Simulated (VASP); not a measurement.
OSZICAR of a VASP run on CsI (CsCl type):

File OSZICAR:
```
       N       E                     dE             d eps       ncg     rms          rms(c)
DAV:   1     0.386544415126E+02    0.38654E+02   -0.62391E+03   240   0.107E+03
DAV:   2    -0.489212903104E+02   -0.87576E+02   -0.82929E+02   348   0.172E+02
DAV:   3    -0.561932397984E+02   -0.72719E+01   -0.72401E+01   308   0.546E+01
DAV:   4    -0.562978770773E+02   -0.10464E+00   -0.10460E+00   280   0.793E+00
DAV:   5    -0.562991180217E+02   -0.12409E-02   -0.12409E-02   296   0.924E-01    0.207E+00
DAV:   6    -0.537812382710E+02    0.25179E+01   -0.42851E-01   252   0.554E+00    0.201E+00
DAV:   7    -0.526025098850E+02    0.11787E+01   -0.44528E-01   244   0.491E+00    0.721E-01
DAV:   8    -0.530870631707E+02   -0.48455E+00   -0.28057E-01   240   0.567E+00    0.382E-01
DAV:   9    -0.529852691648E+02    0.10179E+00   -0.20354E-01   240   0.446E+00    0.272E-01
DAV:  10    -0.530098615335E+02   -0.24592E-01   -0.20230E-01   240   0.478E+00    0.326E-01
DAV:  11    -0.530751228029E+02   -0.65261E-01   -0.21102E-02   240   0.176E+00    0.152E-01
DAV:  12    -0.531197424423E+02   -0.44620E-01   -0.50818E-02   240   0.304E+00    0.129E-01
DAV:  13    -0.531190751277E+02    0.66731E-03   -0.66171E-04   284   0.266E-01    0.854E-02
DAV:  14    -0.531237617040E+02   -0.46866E-02   -0.83840E-03   240   0.103E+00    0.339E-02
DAV:  15    -0.531241029844E+02   -0.34128E-03   -0.27497E-04   272   0.189E-01    0.148E-02
DAV:  16    -0.531247098369E+02   -0.60685E-03   -0.26512E-04   256   0.214E-01    0.924E-03
DAV:  17    -0.531248139820E+02   -0.10415E-03   -0.57633E-05   284   0.958E-02    0.493E-03
DAV:  18    -0.531248472416E+02   -0.33260E-04   -0.16837E-05   256   0.498E-02    0.298E-03
DAV:  19    -0.531248479193E+02   -0.67768E-06   -0.92879E-07   212   0.109E-02
   1 F= -.53124848E+02 E0= -.53124848E+02  d E =-.531248E+02
       N       E                     dE             d eps       ncg     rms          rms(c)
DAV:   1    -0.531250369917E+02   -0.18975E-03   -0.40852E-03   244   0.380E-01    0.670E-02
DAV:   2    -0.531249168434E+02    0.12015E-03   -0.17870E-04   248   0.954E-02    0.314E-02
DAV:   3    -0.531248739609E+02    0.42882E-04   -0.15295E-04   240   0.790E-02    0.183E-02
DAV:   4    -0.531248746501E+02   -0.68918E-06   -0.20744E-06   264   0.120E-02
   2 F= -.53124875E+02 E0= -.53124875E+02  d E =-.267308E-04
```

Q: Which electronic solver shows in the log?

A: It is blocked Davidson (ALGO = Normal, or the opening steps of other solvers). The INCAR had ALGO = Normal.

Q: Can the final energy be trusted as converged?

A: Self-consistency was reached. It stopped with EDIFF = 1E-6, NELM = 100, NSW = 60 and EDIFFG = -0.01 after 2 ionic steps (r2SCAN meta-GGA, plane waves, VASP's PBE PAW potentials (set 64)).

The compound is CsI in the CsCl type structure. This run relaxes it. Symmetry was kept, so distortions that lower it aren't found. The start is the result of an earlier pass.
